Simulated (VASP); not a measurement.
Calculation: HSE06 screened hybrid, VASP's PBE PAW potentials (set 64) (plane waves; VASP).

The input files of a VASP run:

**POSCAR**
```
LiSi64
21.8741490
  0.5000000091   0.0000000000   0.0000000000
  0.0000000000   0.5000000091   0.0000000000
  0.0000000000   0.0000000000   0.5000000091
Si Li
64 1
Direct
  0.4995081021   0.9995527340   0.9996176913
  0.6279578396   0.1219148104   0.1222917391
  0.7507297055   0.2504051285   0.9996905883
  0.8748144429   0.3752988859   0.1256577211
  0.7505136241   0.9995395346   0.2504194415
  0.8748694163   0.1249791469   0.3749553461
  0.9996615711   0.9999143574   0.9997232187
  0.1245222787   0.1245837164   0.1245442554
  0.2496291736   0.2495641455   0.0001803349
  0.3746932301   0.3751365120   0.1245116075
  0.5003355847   0.5001834272   0.0005813291
  0.6251862289   0.6248391577   0.1248797728
  0.7499595622   0.7499879805   0.9999727025
  0.8747450482   0.8752860744   0.1248529159
  0.2487890224   0.9994869464   0.2489827462
  0.3744870854   0.1223280144   0.3749026282
  0.5036598903   0.2455095646   0.2469598985
  0.6262821546   0.3755199972   0.3757313912
  0.7497068163   0.5003692931   0.2496758056
  0.8748174161   0.6240417342   0.3749534157
  0.5005516044   0.9995826455   0.5007031985
  0.6251980874   0.1244522108   0.6251738326
  0.7501189789   0.2494644173   0.5006619610
  0.8749415537   0.3751961980   0.6250841140
  0.7498218533   0.0000302407   0.7498620616
  0.8746244577   0.1244898919   0.8747879409
  0.9991914464   0.4995332675   0.9996821560
  0.1219817435   0.6277088903   0.1220996824
  0.2504859182   0.7504171215   0.9994168122
  0.3749444559   0.8751042082   0.1251760696
  0.0001245733   0.2495677628   0.2497779910
  0.1241192178   0.3749511567   0.3755945537
  0.2455388054   0.5040751786   0.2463593936
  0.3748104035   0.6262347049   0.3751525128
  0.5005681036   0.7499959289   0.2495361970
  0.6250971554   0.8751360323   0.3749722995
  0.9993575537   0.9995652447   0.4995963410
  0.1221513550   0.1217010648   0.6281732457
  0.2468830459   0.2456323265   0.5043684368
  0.3750968515   0.3756509969   0.6272958227
  0.5041644923   0.5045036082   0.5050125299
  0.6285917026   0.6283294870   0.6285897203
  0.7511216694   0.7507390141   0.4994744831
  0.8750050412   0.8756090259   0.6252153535
  0.2504262778   0.9994115817   0.7507356039
  0.3749028875   0.1249286637   0.8750937995
  0.5007599598   0.2493848060   0.7504439137
  0.6249804920   0.3752807895   0.8754959073
  0.7506961249   0.4995443787   0.7509755212
  0.8750147081   0.6249723915   0.8750360043
  0.9991072952   0.7503703637   0.2504831646
  0.1249498925   0.8750788501   0.3750537413
  0.0000852439   0.5003382804   0.5007810013
  0.1247864429   0.6250761283   0.6252069870
  0.2494084475   0.7501912535   0.5006561081
  0.3748682487   0.8751331656   0.6251856607
  0.9994427906   0.2503325942   0.7507768486
  0.1251773460   0.3752293643   0.8752996015
  0.2490231432   0.5008268503   0.7504220276
  0.3749117968   0.6241911040   0.8752615195
  0.4995017740   0.7507334205   0.7512305159
  0.6252577280   0.8756098411   0.8751810823
  0.9999379095   0.7501214368   0.7499845503
  0.1248937605   0.8751881836   0.8749893149
  0.3753704679   0.3767117671   0.3753898672
```

INCAR:
```
AEXX = 0.25
ALGO = Normal
EDIFF = 1E-5
ENCUT = 400
GGA = PE
HFSCREEN = 0.2
ISIF = 0
ISMEAR = 0
ISYM = 0
LASPH = T
LCHARG = F
LHFCALC = T
LREAL = Auto
LWAVE = F
NELECT = 258.0
NELM = 50
NELMIN = 4
PREC = Normal
PRECFOCK = Fast
SIGMA = 0.05
SYSTEM = LiSi64
```

File KPOINTS:
```
Automatic mesh
0
G
 1 1 1
```

POTCAR, in this order: Si Li (PBE.64 set). Program: vasp_gam. Read from the step before: WAVECAR.

Output

**OSZICAR**
```
       N       E                     dE             d eps       ncg     rms          rms(c)
DAV:   1    -0.391796364207E+03   -0.39180E+03   -0.12710E+01   328   0.806E+00    0.195E+01
DAV:   2    -0.391922675512E+03   -0.12631E+00   -0.29925E-01   376   0.119E+00    0.127E+01
DAV:   3    -0.391929762775E+03   -0.70873E-02   -0.21763E-02   366   0.268E-01    0.756E+00
DAV:   4    -0.391925753037E+03    0.40097E-02   -0.11810E-02   374   0.189E-01    0.437E+00
DAV:   5    -0.391922901035E+03    0.28520E-02   -0.51310E-03   374   0.121E-01    0.249E+00
DAV:   6    -0.391922296960E+03    0.60407E-03   -0.17495E-03   350   0.634E-02    0.142E+00
DAV:   7    -0.391922199899E+03    0.97061E-04   -0.79475E-04   358   0.332E-02    0.811E-01
DAV:   8    -0.391922215076E+03   -0.15177E-04   -0.50070E-04   350   0.239E-02    0.461E-01
DAV:   9    -0.391922244950E+03   -0.29875E-04   -0.30711E-04   358   0.188E-02    0.262E-01
DAV:  10    -0.391922265688E+03   -0.20738E-04   -0.17337E-04   350   0.145E-02    0.150E-01
DAV:  11    -0.391922278438E+03   -0.12750E-04   -0.93659E-05   278   0.107E-02    0.871E-02
DAV:  12    -0.391922288086E+03   -0.96480E-05   -0.60573E-05   200   0.841E-03
   1 F= -.39192229E+03 E0= -.39192091E+03  d E =-.276144E-02
```

**OUTCAR**
```
------------------------ aborting loop because EDIFF is reached ----------------------------------------
  volume of cell :     1308.29
      direct lattice vectors                 reciprocal lattice vectors
    10.937074700  0.000000000  0.000000000     0.091432127  0.000000000  0.000000000
     0.000000000 10.937074700  0.000000000     0.000000000  0.091432127  0.000000000
     0.000000000  0.000000000 10.937074700     0.000000000  0.000000000  0.091432127
 POSITION                                       TOTAL-FORCE (eV/Angst)
 -----------------------------------------------------------------------------------
      5.46316     10.93218     10.93289        -0.001355     -0.018028     -0.009369
      6.86802      1.33339      1.33751         0.001664     -0.254035     -0.027233
      8.21079      2.73870     10.93369         0.011671      0.005584     -0.016189
      9.56791      4.10467      1.37433         0.002213      0.209356     -0.029840
      8.20842     10.93204      2.73886         0.015487     -0.027515      0.007229
      9.56851      1.36691      4.10091         0.000343     -0.227404      0.017272
     10.93337     10.93614     10.93405        -0.001221     -0.014273      0.001079
      1.36191      1.36258      1.36215        -0.006459     -0.227218     -0.024997
      2.73021      2.72950      0.00197         0.010462      0.002776     -0.012547
      4.09805      4.10290      1.36179        -0.001505      0.260593     -0.038346
      5.47221      5.47054      0.00636        -0.013037     -0.007242     -0.013837
      6.83771      6.83391      1.36582         0.004618     -0.210375     -0.019277
      8.20236      8.20267     10.93678         0.002954      0.025567      0.000025
      9.56715      9.57307      1.36553        -0.001068      0.212475     -0.014446
      2.72102     10.93146      2.72314         0.037087     -0.004584      0.039665
      4.09579      1.33791      4.10034         0.009483     -0.263537      0.033579
      5.50857      2.68516      2.70102        -0.024795      0.017957      0.023158
      6.84969      4.10709      4.10940        -0.002645      0.246982      0.015783
      8.19960      5.47258      2.73072         0.004425     -0.018059      0.021106
      9.56794      6.82519      4.10089         0.011940     -0.212792      0.025212
      5.47457     10.93251      5.47623        -0.023481     -0.024875     -0.030036
      6.83784      1.36114      6.83757         0.001431     -0.217290     -0.013998
      8.20411      2.72841      5.47578         0.009500      0.011364     -0.018589
      9.56930      4.10355      6.83659        -0.003724      0.214687     -0.018945
      8.20086      0.00033      8.20130         0.011558     -0.014296      0.015714
      9.56583      1.36156      9.56762         0.005528     -0.213930      0.028250
     10.92823      5.46343     10.93360        -0.004740     -0.000569     -0.012394
      1.33412      6.86530      1.33541         0.020777     -0.231878      0.008080
      2.73958      8.20737     10.93070        -0.005858      0.029377     -0.009237
      4.10080      9.57108      1.36906        -0.007323      0.233443     -0.018344
      0.00136      2.72954      2.73184        -0.018271      0.000359      0.015296
      1.35750      4.10087      4.10791        -0.006059      0.263853      0.015015
      2.68548      5.51311      2.69445         0.020218     -0.060227      0.000165
      4.09933      6.84918      4.10307         0.005816     -0.255391      0.030453
      5.47475      8.20276      2.72920        -0.025012      0.025111      0.030300
      6.83673      9.57143      4.10110        -0.007870      0.238060      0.022816
     10.93005     10.93232      5.46412        -0.001978     -0.013980     -0.004737
      1.33598      1.33105      6.87038        -0.000397     -0.244764     -0.028830
      2.70018      2.68650      5.51632         0.016268      0.013320     -0.037353
      4.10246      4.10852      6.86078        -0.005398      0.243581     -0.049224
      5.51408      5.51779      5.52336         0.001190     -0.053384     -0.015350
      6.87495      6.87209      6.87493        -0.037215     -0.241134     -0.057375
      8.21507      8.21089      5.46279         0.003367      0.017875      0.015936
      9.57000      9.57660      6.83803        -0.003132      0.207650     -0.014540
      2.73893     10.93064      8.21085         0.002201     -0.021760      0.016044
      4.10034      1.36635      9.57097        -0.000536     -0.226865      0.020870
      5.47685      2.72754      8.20766        -0.019272      0.011960      0.008297
      6.83546      4.10447      9.57536         0.003623      0.210892      0.016311
      8.21042      5.46355      8.21348         0.011863     -0.001652      0.009824
      9.57010      6.83537      9.57033        -0.005413     -0.194600      0.023042
     10.92731      8.20686      2.73955        -0.017978      0.031256      0.002873
      1.36659      9.57080      4.10199         0.003061      0.234396      0.017270
      0.00093      5.47224      5.47708        -0.015389     -0.017938     -0.020730
      1.36480      6.83650      6.83794         0.001237     -0.220264     -0.017117
      2.72780      8.20490      5.47571         0.020585      0.024486     -0.021942
      4.09996      9.57140      6.83770        -0.000363      0.234304     -0.029996
     10.93098      2.73791      8.21130        -0.018806      0.008256      0.017672
      1.36907      4.10391      9.57322        -0.003316      0.216497      0.021652
      2.72358      5.47758      8.20742         0.030444     -0.036977     -0.003552
      4.10044      6.82682      9.57280        -0.000110     -0.217466      0.024550
      5.46309      8.21083      8.21626         0.010453      0.014734      0.004317
      6.83849      9.57661      9.57192         0.001311      0.207706      0.032706
     10.93640      8.20413      8.20264        -0.005611      0.018729      0.005933
      1.36597      9.57200      9.56982         0.004737      0.217864      0.023890
      4.10545      4.12012      4.10567        -0.008181      0.083250      0.016987
 -----------------------------------------------------------------------------------
    total drift:                               -0.011173      0.001271      0.024225
  FREE ENERGIE OF THE ION-ELECTRON SYSTEM (eV)
  ---------------------------------------------------
  free  energy   TOTEN  =      -391.9222880861 eV

  energy  without entropy=     -391.9195266429  energy(sigma->0) =     -391.92090736

  exchange ACFDT corr.  =         0.00000000  see jH, gK, PRB 81, 115126
```
(Selected blocks of OUTCAR.)

The cell is charged, with a uniform compensating background. The supercell is sampled at Γ alone, which is coarse: total energies, pressure and levels can be off, energies of defects by several tenths of an eV.

The cell is a supercell with a defect, built from Si (diamond): Li_i, charge -1. Interstitial lithium is a shallow donor in silicon, so this is not a localised charge state of the defect: lithium's valence electron and the added electron both sit at the bottom of the host's conduction band, almost wholly in one level, and the energy and forces belong to that filling. The cell's shape comes from a PBE relaxation. The run is not spin-polarised, so no state with unpaired spins was tried.
